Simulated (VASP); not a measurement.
All values below come from PBEsol GGA, VASP's PBE PAW potentials (set 64) (plane waves; VASP 6.6.1).

VASP ran on this input.

### INCAR
```
LORBIT=11
GGA=PS   # PBEsol
ISMEAR=0   # Gaussian
EDIFF=1E-7   # SCF stop (eV)
PREC=Accurate
LREAL=.FALSE.   # projection in real space or not
LCHARG=.FALSE.
SYSTEM=CaSi3Ir
ICHARG=11   # fixed density
SIGMA=0.05   # width (eV)
LWAVE=.FALSE.
NELM=100   # most electronic steps
LASPH=.TRUE.   # aspherical one-centre terms
ALGO=Normal   # blocked Davidson
ENCUT=400
LMAXMIX=6   # l cut-off of mixed one-centre charges
```

File KPOINTS:
```
k-points along high-symmetry lines
10
Line-mode
Reciprocal
  0.000000   0.000000   0.000000 ! GAMMA
  0.000000   0.000000   0.500000 ! X

  0.000000   0.000000   0.500000 ! X
  0.250000   0.250000   0.250000 ! P

  0.250000   0.250000   0.250000 ! P
  0.000000   0.500000   0.000000 ! N

  0.000000   0.500000   0.000000 ! N
  0.000000   0.000000   0.000000 ! GAMMA

  0.000000   0.000000   0.000000 ! GAMMA
  0.500000   0.500000  -0.500000 ! M

  0.500000   0.500000  -0.500000 ! M
  0.294882   0.705118  -0.294882 ! S

 -0.294882   0.294882   0.294882 ! S_0
  0.000000   0.000000   0.000000 ! GAMMA

  0.000000   0.000000   0.500000 ! X
 -0.089764   0.089764   0.500000 ! R

  0.500000   0.500000  -0.089764 ! G
  0.500000   0.500000  -0.500000 ! M
```

File POSCAR:
```
CaSi3Ir
1
   -2.0848720765     2.0848720765     4.9258391381
    2.0848720765    -2.0848720765     4.9258391381
    2.0848720765     2.0848720765    -4.9258391381
Ca Si Ir
1 3 1
Direct
  0.9995745017   0.9995745017   0.0000000000
  0.4091155556   0.4091155556   0.0000000000
  0.2593940238   0.7593940238   0.5000000000
  0.7593940238   0.2593940238   0.5000000000
  0.6466418953   0.6466418953   0.0000000000
```

POTCAR, in this order: Ca_sv Si Ir (PBE.64 set). Program: vasp_std. Read from the step before: CHGCAR.

The resulting files:

**OSZICAR**
```
       N       E                     dE             d eps       ncg     rms          rms(c)
DAV:   1     0.182462779764E+03    0.18246E+03   -0.11727E+04  3420   0.121E+03
DAV:   2    -0.185575997787E+02   -0.20102E+03   -0.19188E+03  3561   0.339E+02
DAV:   3    -0.326775371007E+02   -0.14120E+02   -0.13469E+02  4987   0.752E+01
DAV:   4    -0.332341451423E+02   -0.55661E+00   -0.55261E+00  5380   0.139E+01
DAV:   5    -0.332513809119E+02   -0.17236E-01   -0.17217E-01  4965   0.222E+00
DAV:   6    -0.332518232563E+02   -0.44234E-03   -0.44221E-03  4967   0.330E-01
DAV:   7    -0.332518445582E+02   -0.21302E-04   -0.21298E-04  5288   0.621E-02
DAV:   8    -0.332518452718E+02   -0.71363E-06   -0.71445E-06  4943   0.110E-02
DAV:   9    -0.332518453009E+02   -0.29086E-07   -0.28750E-07  3363   0.215E-03
   1 F= -.33251845E+02 E0= -.33250831E+02  d E =-.202847E-02
```

### OUTCAR
```
 val. band max:        7.3586775748   @ k =   0.4544   0.5456  -0.4544

 cond. band min:       7.3851262340   @ k =   0.0556   0.4444   0.0556



 k-point     1 :       0.0000    0.0000    0.0000
  band No.  band energies     occupation
      1     -32.7767      2.00000
      2     -13.9780      2.00000
      3     -13.8925      2.00000
      4     -13.8925      2.00000
      5      -4.6838      2.00000
      6       0.6719      2.00000
      7       1.0030      2.00000
      8       2.2335      2.00000
      9       2.2335      2.00000
     10       3.1459      2.00000
     11       4.5707      2.00000
     12       4.7537      2.00000
     13       4.9767      2.00000
     14       6.1912      2.00000
     15       6.1912      2.00000
     16       7.9925      0.00000
     17       7.9925      0.00000
     18       8.2335      0.00000
     19      10.4614      0.00000

 k-point     2 :       0.0000    0.0000    0.0556
  band No.  band energies     occupation
      1     -32.7766      2.00000
      2     -13.9775      2.00000
      3     -13.8946      2.00000
      4     -13.8941      2.00000
      5      -4.6317      2.00000
      6       0.6868      2.00000
      7       0.8815      2.00000
      8       2.1436      2.00000
      9       2.2876      2.00000
     10       3.2352      2.00000
     11       4.4991      2.00000
     12       4.6919      2.00000
     13       5.0428      2.00000
     14       6.2586      2.00000
     15       6.2706      2.00000
     16       7.6821      0.00000
     17       7.8889      0.00000
     18       8.4304      0.00000
     19      10.5745      0.00000

 k-point     3 :       0.0000    0.0000    0.1111
  band No.  band energies     occupation
      1     -32.7761      2.00000
      2     -13.9762      2.00000
      3     -13.9005      2.00000
      4     -13.8984      2.00000
      5      -4.4767      2.00000
      6       0.5905      2.00000
      7       0.7217      2.00000
      8       1.9573      2.00000
...
```

The density is held fixed in this step, so its total energy and stress have no physical meaning. Unless said otherwise, spin-orbit coupling is left out, though it shifts the bands of the heavy elements here.

The structure comes from a computed database's CaSi3Ir entry (I4mm); how it stands against other phases isn't given here. It was relaxed first. The electron count is odd and the run is not spin-polarised, which forces a metal.
